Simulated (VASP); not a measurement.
```yaml
crystal:
  lattice:
    - [0.00000, 3.20919, 3.20919]
    - [3.20919, 0.00000, 3.20919]
    - [3.20919, 3.20919, 0.00000]
  atoms:
    - { symbol: K, position: [0.00000, 0.00000, 0.00000] }
    - { symbol: Se, position: [0.50000, 0.50000, 0.50000] }
```

All values below come from LDA (Ceperley-Alder, Perdew-Zunger), VASP's LDA PAW potentials (set 64) (plane waves; VASP). Settings: 400 eV cut-off, 9×9×9 Γ-centred mesh, first-order Methfessel-Paxton smearing of 0.10 eV, potentials K_sv Se.

The run has a spin-polarised start. Other spin orders were not tried in this run.

Q: What does the run give for the cell moment, energy per atom (σ→0), band gap (on the k-mesh) with the smallest direct gap where there is one?

A: 
- band gap (on the k-mesh): none (metal, semimetal or under 0.01 eV)
- cell moment: 0.99 μB
- energy per atom (σ→0): -3.066 eV/atom

Q: Give the moment on each site (PAW-sphere projection).

A: 
```tsv
site	moment (μB)
K1	0.01
Se2	0.55
```

The absolute energy has meaning only against runs of the same code, potentials and settings.

The structure comes from a computed database's KSe entry (Fm-3m); how it stands against other phases isn't given here. It was relaxed first, which changed the volume by -14 %. The start is the result of an earlier pass.
